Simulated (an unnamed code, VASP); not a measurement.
# TiTeSe in two plane-wave programs, part 2 of 2

One calculation is typed for both programs; each brings its own data sets. How far apart do they land? The cell is taken from a series of runs on this material, whose earlier steps may have relaxed, scaled, displaced or heated it; both programs get it as it stands.

VASP 6.6.1 and the unnamed code.

So far: Starting point; VASP: zone-centre phonons, PBEsol.

## Step 3: unnamed code: zone-centre phonons, PBEsol

Level of this step: the unnamed code beside VASP: Kohn-Sham DFT, plane waves, PBEsol (unnamed code).

The unnamed code runs on its PAW soft_1 files.

The same cell, functional, mesh and smearing now go to the unnamed code, which takes its cutoff from its data sets.

Contents of input.yaml:

```yaml
crystal:
  lattice:
    - [3.6771289556, 0.0, 0.0]
    - [-1.8385644778, 3.1844870885, 0.0]
    - [0.0, 0.0, 30.0]
  atoms:
    - { symbol: Ti, position: [0.0, 0.0, 0.3372053126] }
    - { symbol: Se, position: [0.3333333333, 0.6666666667, 0.3826677307] }
    - { symbol: Te, position: [0.6666666667, 0.3333333333, 0.2767936233] }
  periodic: [true, true, false]
kpoints:
  mp_grid: { grid: [15, 15, 1] }
hamiltonian:
  xc: pbesol
  pseudopotentials: { kind: paw, paw: { folder: soft_1 }, xc_functional: pbe }
scf:
  occupations: { method: methfessel_paxton, width: 0.2 }
output:
  eigenvalues: true
phonons:
  method: dfpt
```

Launch:

```bash
dft run input.yaml --threads 4 --pin off --max-ram 16384MiB --backend cpu --events-out ev --progress --plain --runs-dir out
```

Numbers of over 12 decimals in the logs are rounded to 6 here.

The log of the run:

```text
Engine: dft, aarch64-unknown-linux-gnu
Pseudopotentials: kind: paw
Pseudopotential: Ti, paw, valence charge 12, recommended cutoff 420 eV (normal), soft_1/Ti.paw
Pseudopotential: Se, paw, valence charge 16, recommended cutoff 420 eV (normal), soft_1/Se.paw
Pseudopotential: Te, paw, valence charge 16, recommended cutoff 420 eV (normal), soft_1/Te.paw
Functional definition: PBEsol
  exchange = pbesol_x
  correlation = pbesol_c
Crystal: 3 atoms, lattice volume = 351.293 Å³
Basis set: ecut = 420 eV, 6869 PW (Γ), exchange–correlation on 50×50×432 points (8 copies of the dense FFT grid, shifted against one another)
Bands: 27, of which v1, the nominal top of the filled ones, is band 22 counted from 1 (21 counted from 0)
Symmetry: 6 space group operations
k-points: 64 of 225 (irreducible under 2 space group operations, time reversal used)
Non-local potential: Ti, projectors of the file, l = 0: 3, l = 1: 2, l = 2: 3, l = 3: 1
Non-local potential: Se, projectors of the file, l = 0: 2, l = 1: 2, l = 2: 3, l = 3: 1
Non-local potential: Te, projectors of the file, l = 0: 2, l = 1: 2, l = 2: 2, l = 3: 1
PAW form: soft (Blöchl's): semilocal exchange-correlation on the pseudo side does not see the compensation charge
PAW frozen core: Ti, regenerated for the run's functional, and the local potential with it (the file was generated under x = pbe(κ = 0.804, μ = 0.219515), c = pbe(β = 0.066725))
PAW frozen core: Se, regenerated for the run's functional, and the local potential with it (the file was generated under x = pbe(κ = 0.804, μ = 0.219515), c = pbe(β = 0.066725))
PAW frozen core: Te, regenerated for the run's functional, and the local potential with it (the file was generated under x = pbe(κ = 0.804, μ = 0.219515), c = pbe(β = 0.066725))
PAW one-centre angular grid: Ti, 590 points (default); XC on 64 Gauss nodes
PAW one-centre angular grid: Se, 590 points (default); XC on 64 Gauss nodes
PAW one-centre angular grid: Te, 590 points (default); XC on 64 Gauss nodes
Initial density: superposition of atomic densities (neutral atoms: chi_scale 0, normalization atom)
Initial wavefunctions: pseudopotential atomic-orbital guess
Functional: x = pbesol(κ = 0.804, μ = 0.123457), c = pbesol(β = 0.046)
SCF iter   1: F=—  HF=-14802.860276 eV  |F-HF|=—  |Δ(HF+E_count)|=         —  Δρ=1.76e-2  dr2=1.79e0  ethr=3.10e-3  ⟨swp⟩=13.2  Hψ=11384  notcnv=0
preconditioner: auto → LDOS  [metal: Δε(μ)=0.025 eV  Ē_g=7.001 eV  σ=0.200 eV  W_gap=0.11  n_scr=18 (ndim 8)  ℏωp=7.9 eV  f_vac=0.756  D(μ)=1.15/eV (n_scr^D=6)  β→1.0]
SCF iter   2: F=—  HF=-14803.144589 eV  |F-HF|=—  |Δ(HF+E_count)|=   2.84e-1  S|Δr|=    0.00e0  Δρ=1.39e-2  dr2=4.40e0  ethr=3.10e-3  ⟨swp⟩=4.7  Hψ=4838  notcnv=0  recentre
SCF iter   3: F=—  HF=-14802.438595 eV  |F-HF|=—  |Δ(HF+E_count)|=   7.06e-1  S|Δr|=    0.00e0  Δρ=4.53e-3  dr2=4.32e-1  ethr=3.10e-3  ⟨swp⟩=4.4  Hψ=4259  notcnv=0
SCF iter   4: F=—  HF=-14802.400184 eV  |F-HF|=—  |Δ(HF+E_count)|=   3.84e-2  S|Δr|=    0.00e0  Δρ=2.32e-3  dr2=2.80e-2  ethr=9.82e-4  ⟨swp⟩=1.8  Hψ=2377  notcnv=0
SCF iter   5: F=—  HF=-14802.399489 eV  |F-HF|=—  |Δ(HF+E_count)|=   6.95e-4  S|Δr|=    0.00e0  Δρ=6.56e-4  dr2=1.43e-3  ethr=6.37e-5  ⟨swp⟩=3.2  Hψ=3640  notcnv=0
SCF iter   6: F=—  HF=-14802.399268 eV  |F-HF|=—  |Δ(HF+E_count)|=   2.21e-4  S|Δr|=    0.00e0  Δρ=2.91e-4  dr2=1.69e-4  ethr=3.26e-6  ⟨swp⟩=3.5  Hψ=3709  notcnv=0
SCF iter   7: F=—  HF=-14802.399339 eV  |F-HF|=—  |Δ(HF+E_count)|=   7.10e-5  S|Δr|=    0.00e0  Δρ=5.33e-5  dr2=2.01e-5  ethr=3.85e-7  ⟨swp⟩=3.1  Hψ=3253  notcnv=0
SCF iter   8: F=—  HF=-14802.399340 eV  |F-HF|=—  |Δ(HF+E_count)|=   1.33e-6  S|Δr|=    0.00e0  Δρ=1.83e-5  dr2=1.55e-6  ethr=4.56e-8  ⟨swp⟩=2.8  Hψ=2670  notcnv=0
SCF iter   9: F=—  HF=-14802.399401 eV  |F-HF|=—  |Δ(HF+E_count)|=   6.07e-5  S|Δr|=    0.00e0  Δρ=4.37e-6  dr2=1.03e-7  ethr=3.52e-9  ⟨swp⟩=3.0  Hψ=3644  notcnv=0
SCF iter  10: F=—  HF=-14802.399401 eV  |F-HF|=—  |Δ(HF+E_count)|=   4.13e-7  S|Δr|=    0.00e0  Δρ=1.55e-6  dr2=1.06e-8  ethr=2.34e-10  ⟨swp⟩=3.1  Hψ=3622  notcnv=0
SCF iter  11: F=—  HF=-14802.399402 eV  |F-HF|=—  |Δ(HF+E_count)|=   4.58e-8  S|Δr|=    0.00e0  Δρ=2.73e-7  dr2=1.93e-10  ethr=2.41e-11  ⟨swp⟩=3.0  Hψ=3580  notcnv=0
SCF iter  12: F=—  HF=-14802.399402 eV  |F-HF|=—  |Δ(HF+E_count)|=   7.04e-9  S|Δr|=    0.00e0  Δρ=6.22e-8  dr2=1.49e-11  ethr=1.00e-12  ⟨swp⟩=3.0  Hψ=2692  notcnv=0
SCF iter  13: F=-14802.399402 eV  HF=-14802.399402 eV  |F-HF|=6.73e-11  |Δ(HF+E_count)|=  8.35e-10  S|Δr|=    0.00e0  Δρ=1.59e-8  dr2=2.81e-12  ethr=1.00e-12  ⟨swp⟩=14.5  Hψ=11866  notcnv=0
SCF 1 converged in 13 iterations: F = -14802.399402 eV  dr2 = 2.81e-12
  greatest PAW one-centre occupation: 1.000 electrons in one spin orbital (limit 2), on the Se atom at site 1 (counted from 0), in its partial waves of l = 2
DFPT response loops at Γ: preconditioner auto → none (partly filled bands, converged f_vac=0.764); β = 0.50; Broyden in place of MSR1
SCF converged after 13 iterations
Stability not checked: this state was not tested for a lower state beside it, because cold or Methfessel-Paxton smearing, or corrected tetrahedra, fill the levels in a way that the test cannot read (fill_not_monotonic; see scf.lower_state_search)
Free energy (F): -14802.399402 eV
Harris-Foulkes:  -14802.399402 eV  (|F-HF|=6.73e-11)
Internal energy: -14802.400777 eV  (E = F + TS)
E sigma→0 (E₀):  -14802.399745 eV
Entropy (-TS):   0.001376 eV (0.459 meV/atom)
Fermi energy:    -4.964690 eV
--- Per-component energies (eV) ---
  E_band       = -1455.126446
  E_kinetic    = 562.604928
  E_local      = -92530.444394  (includes V_loc(G=0)·N_el)
  E_nonlocal   = -222.840031
  E_hartree    = 45915.408082
  E_xc         = -321.083809
  E_vxc        = -336.828683  (∫ρ·V_xc dr)
  E_paw        = -7696.835205  (= ΣΔE_a)
  E_vpaw       = -758.433995  (= ΣTr[D̂ρ^β])
  E_aug_tail   = -0.000347  (compensation charges beyond the density's cutoff)
  E_ewald      = 39489.267351
  E_core_change = 1.522648  (= ΣΔE_core)
  E_smearing   = 0.001376  (= −TS)
  E_closure    = -0.000000  (closes the sum)
  Σ components = -14802.399402   (vs F -14802.399402, Δ=0.00e0)
--- Band table (eV; the first three rows and the last of 64) ---
  k-point 0: bands = [... 18 lower, -7.4335, -6.5716, -4.7070, -4.7070, -4.1387, -4.1387, -4.1301, -1.5386, ... 1 higher]
  k-point 1: bands = [... 18 lower, -7.4254, -6.4282, -5.0286, -4.8932, -4.4135, -3.9841, -3.8397, -1.8631, ... 1 higher]
  k-point 2: bands = [... 18 lower, -7.4068, -6.2375, -5.8146, -5.2047, -4.5234, -3.7749, -3.6964, -2.3832, ... 1 higher]
  k-point 63: bands = [... 18 lower, -7.9461, -7.8144, -7.0840, -6.6099, -4.4085, -3.8517, -3.7314, -2.7553, ... 1 higher]
--- Phonons (Γ-DFPT): 6 representative perturbations + reference, on 64 of 225 k-points (Σ response iterations 30) ---
  k mesh reduced under 2 symmetry operations, with k and −k counted as one. Each operation leaves every solved perturbation unchanged. A smaller set is not used because it would not reduce the number of displacements times k-points to solve
  ASR residual: 4.584e-5 → 0.000e0 eV/Å²; symmetrization residual: 6.883e-5 eV/Å²
  ASR residual per site (eV/Å²): 3.58e-5 2.15e-5 4.58e-5
  Γ frequencies (cm⁻¹): 0.00 0.00 0.00 102.62 102.62 155.53 181.19 181.19 296.48
  non-analytic LO–TO correction: not included (Born effective charges unavailable; polar crystals: no LO–TO splitting at Γ)
```

Run time: 2.2 min. Hardware: 4 threads of Arm Neoverse V2, shared host; peak memory 2.3 GiB.

## Step 4: Differences

Known differences besides the potentials themselves: the unnamed code cuts the interaction across the vacuum, VASP repeats the sheet without a dipole correction; the data sets hold 44 valence electrons in the unnamed code (on its PAW soft_1 files) and 24 in VASP; the cutoff is 420 eV in the unnamed code and 500 eV in VASP; the unnamed code makes its cores anew for this functional, VASP keeps those of its PBE data sets. Total energies have different zeros and are not compared.

The two programs side by side:

```tsv
quantity	unnamed code	VASP	difference
optical mode 1 to 2 (cm⁻¹)	102.6	103.1	-0.44 %
optical mode 3 (cm⁻¹)	155.5	155.7	-0.11 %
optical mode 4 to 5 (cm⁻¹)	181.2	183.0	-1.00 %
optical mode 6 (cm⁻¹)	296.5	297.0	-0.17 %
```

Modes are paired by rising frequency, not by their patterns, so a pair may set unlike modes beside each other; they are those without the splitting of longitudinal modes. Where the cell holds vacuum, a pressure given here is an average over it and none of the material.

## Step 5: Outcome

* r.m.s. difference of the optical zone-centre modes, each program's sorted by frequency (zone-centre phonons, PBEsol): 1.1 cm⁻¹
* difference in optical mode 4 to 5 (zone-centre phonons, PBEsol): -1.0 %

**Reading.** The r.m.s. difference of the optical zone-centre modes, each program's sorted by frequency is 1.1 cm⁻¹ (zone-centre phonons, PBEsol). The data sets hold unlike numbers of valence electrons (44 in the unnamed code and 24 in VASP), so part of the differences may come from the potentials. Among the rows given in per cent, the largest difference of the zone-centre phonons, PBEsol pair is in optical mode 4 to 5, -1.0 %. Such differences can come from data sets, numerical settings and the points named under the comparisons, not from the functional's error against experiment.

[Lines on the potential files, build, host, timing and source positions are cut from VASP's logs without a mark.]

[Logs are printed without paths, hosts, clocks, repeated set-up lines and the standing remarks that a program may print on its own settings, such as how far it seeks lower states.]

[Hosts, paths, dates, database ids (printed as entryN), source tags and the programs' standing remarks are cut or masked in the printed files.]

[VASP runs that did not converge can be left out without a line of their own.]
